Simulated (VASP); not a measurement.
Output of a VASP run:

### OUTCAR
```
 ion  position               nearest neighbor table
   1  0.333  0.667  0.250-   2 3.20   2 3.20   2 3.20   2 3.20   2 3.20   2 3.20
   2  0.667  0.333  0.750-   1 3.20   1 3.20   1 3.20   1 3.20   1 3.20   1 3.20
  LATTYP: Found a base centered orthorhombic cell.
 ALAT       =     3.3004329558
 B/A-ratio  =     1.7407545276
 C/A-ratio  =     1.5562706638
 Subroutine PRICEL returns:
 Original cell was already a primitive cell.
 Subroutine GETGRP returns: Found  8 space group operations
The static configuration has the point symmetry C_2h.
 The point group associated with its full space group is D_2h.
The dynamic configuration has the point symmetry C_2h.
 Subroutine INISYM returns: Found  8 space group operations
 Subroutine IBZKPT returns following result:
 Found    215 irreducible k-points:

 Following reciprocal coordinates:
            Coordinates               Weight
  0.000000  0.000000  0.000000      1.000000
  0.083333 -0.000000  0.000000      4.000000
  0.166667 -0.000000  0.000000      4.000000
  0.250000 -0.000000  0.000000      4.000000
  0.333333  0.000000  0.000000      4.000000
  0.416667  0.000000  0.000000      4.000000
  0.500000 -0.000000  0.000000      2.000000
  0.083333  0.083333  0.000000      2.000000
  0.166667  0.083333  0.000000      4.000000
  0.250000  0.083333  0.000000      4.000000
  0.333333  0.083333  0.000000      4.000000
  0.416667  0.083333  0.000000      4.000000
  0.500000  0.083333  0.000000      4.000000
 -0.416667  0.083333  0.000000      4.000000
 -0.333333  0.083333  0.000000      4.000000
 -0.250000  0.083333  0.000000      4.000000
 -0.166667  0.083333  0.000000      4.000000
 -0.083333  0.083333  0.000000      2.000000
  0.166667  0.166667  0.000000      2.000000
  0.250000  0.166667  0.000000      4.000000
  0.333333  0.166667  0.000000      4.000000
  0.416667  0.166667  0.000000      4.000000
  0.500000  0.166667  0.000000      4.000000
 -0.416667  0.166667  0.000000      4.000000
 -0.333333  0.166667  0.000000      4.000000
 -0.250000  0.166667  0.000000      4.000000
 -0.166667  0.166667  0.000000      2.000000
  0.250000  0.250000  0.000000      2.000000
  0.333333  0.250000  0.000000      4.000000
  0.416667  0.250000  0.000000      4.000000
  0.500000  0.250000  0.000000      4.000000
 -0.416667  0.250000  0.000000      4.000000
 -0.333333  0.250000  0.000000      4.000000
 -0.250000  0.250000  0.000000      2.000000
  0.333333  0.333333  0.000000      2.000000
  0.416667  0.333333  0.000000      4.000000
  0.500000  0.333333  0.000000      4.000000
 -0.416667  0.333333  0.000000      4.000000
 -0.333333  0.333333  0.000000      2.000000
  0.416667  0.416667  0.000000      2.000000
   k-points           NKPTS =    215   k-points in BZ     NKDIM =    215   number of bands    NBANDS=     15
   number of dos      NEDOS =    301   number of ions     NIONS =      2
   total plane-waves  NPLWV =  23040
   dimension x,y,z NGX =    24 NGY =   24 NGZ =   40
   dimension x,y,z NGXF=    48 NGYF=   48 NGZF=   80
   ions per type =               2
   PREC   = accura    normal or accurate (medium, high low for compatibility)
   ISTART =      0    job   : 0-new  1-cont  2-samecut
   ICHARG =      2    charge: 1-file 2-atom 10-const
   ISPIN  =      1    spin polarized calculation?
   LNONCOLLINEAR =      F non collinear calculations
   LSORBIT =      F    spin-orbit coupling
   INIWAV =      1    electr: 0-lowe 1-rand  2-diag
   ENCUT  =  480.0 eV  35.28 Ry    5.94 a.u.   5.92  5.92  9.18*2*pi/ulx,y,z
   NELM   =    100;   NELMIN=  2; NELMDL= -5     # of ELM steps
   EDIFF  = 0.1E-06   stopping-criterion for ELM
   LREAL  =      F    real-space projection
   NLSPLINE    = F    spline interpolate recip. space projectors
   LMAXMIX     =    4 max onsite mixed and CHGCAR
   VOSKOWN=      0    Vosko Wilk Nusair interpolation
   EDIFFG = -.1E-01   stopping-criterion for IOM
...
```

**OSZICAR**
```
       N       E                     dE             d eps       ncg     rms          rms(c)
DAV:   1     0.373839808833E+03    0.37384E+03   -0.10720E+04  6474   0.146E+03
DAV:   2     0.820253631471E+01   -0.36564E+03   -0.36038E+03  8888   0.662E+02
DAV:   3    -0.135273390795E+02   -0.21730E+02   -0.21074E+02 10750   0.183E+02
DAV:   4    -0.138575564341E+02   -0.33022E+00   -0.32898E+00  9769   0.224E+01
DAV:   5    -0.138636509160E+02   -0.60945E-02   -0.60814E-02 10807   0.279E+00    0.768E+00
DAV:   6    -0.126627921741E+02    0.12009E+01   -0.28145E+00  8067   0.220E+01    0.230E+00
DAV:   7    -0.125078923421E+02    0.15490E+00   -0.69779E-01  8333   0.995E+00    0.861E-01
DAV:   8    -0.124980391708E+02    0.98532E-02   -0.28256E-02  8921   0.251E+00    0.241E-01
DAV:   9    -0.124966203289E+02    0.14188E-02   -0.80473E-03  8294   0.110E+00    0.215E-02
DAV:  10    -0.124966366052E+02   -0.16276E-04   -0.13011E-04 10960   0.175E-01    0.789E-03
DAV:  11    -0.124966325439E+02    0.40613E-05   -0.29009E-06 10176   0.252E-02    0.210E-03
DAV:  12    -0.124966344477E+02   -0.19038E-05   -0.45640E-07  7452   0.814E-03    0.105E-03
DAV:  13    -0.124966339698E+02    0.47787E-06   -0.28789E-08  4660   0.378E-03    0.137E-04
DAV:  14    -0.124966339518E+02    0.17994E-07   -0.10056E-08  4177   0.265E-03
   1 F= -.12496634E+02 E0= -.12496795E+02  d E =-.124966E+02
```

OUTCAR:
```
------------------------ aborting loop because EDIFF is reached ----------------------------------------
  FORCE on cell =-STRESS in cart. coord.  units (eV):
  Direction    XX          YY          ZZ          XY          YZ          ZX
  --------------------------------------------------------------------------------------
  Total        0.2200655      0.0982328      0.2334320      0.0000000     -0.0000000      0.0000000
  in kB        7.2403095      3.2319280      7.6800783      0.0000000     -0.0000000      0.0000000
  external PRESSURE =       6.0507719 kB  Pullay stress =       0.0000000 kB
  volume of cell :       48.70
      direct lattice vectors                 reciprocal lattice vectors
     1.650216478 -2.872621806  0.000000000     0.302990551 -0.174057023  0.000000000
     1.650216478  2.872621806  0.000000000     0.302990551  0.174057023  0.000000000
     0.000000000  0.000000000  5.136366987     0.000000000  0.000000000  0.194690138
 POSITION                                       TOTAL-FORCE (eV/Angst)
 -----------------------------------------------------------------------------------
      1.65022      0.95754      1.28409         0.000000     -0.008769     -0.000000
      1.65022     -0.95754      3.85228         0.000000      0.008769      0.000000
 -----------------------------------------------------------------------------------
    total drift:                               -0.000000     -0.000000      0.000000
  FREE ENERGIE OF THE ION-ELECTRON SYSTEM (eV)
  ---------------------------------------------------
  free  energy   TOTEN  =       -12.4966339518 eV

  energy  without entropy=      -12.4971168294  energy(sigma->0) =      -12.49679491

 reached required accuracy - stopping structural energy minimisation
```
(Selected blocks of OUTCAR.)

### POSCAR
```
Sc
1
    1.6502164779    -2.8726218055     0.0000000000
    1.6502164779     2.8726218055     0.0000000000
    0.0000000000     0.0000000000     5.1363669870
Sc
2
Direct
  0.3333330000   0.6666670000   0.2500000000
  0.6666670000   0.3333330000   0.7500000000
```

**Question.** Write an INCAR and KPOINTS that could have produced this output.

**Answer.** This is not unique; one that fits is the input of the run itself, PBE GGA, plane waves, VASP's PBE PAW potentials (set 64).

### KPOINTS
```
Automatic mesh
0
Gamma
12 12 8
0 0 0
```

INCAR:
```
ALGO = Normal
EDIFF = 1E-7
EDIFFG = -0.01
ENCUT = 480
GGA = PE
IBRION = 2
ISIF = 2
ISMEAR = 1
LASPH = .True.
LCHARG = .False.
LMAXMIX = 4
LREAL = .False.
LWAVE = .False.
NELM = 100
NSW = 30
PREC = Accurate
SIGMA = 0.1
SYSTEM = Sc
```

POTCAR, in this order: Sc_sv (PBE.64 set). Program: vasp_std.

The compound is Sc in the hcp structure. This cell was strained or had an atom moved on purpose.
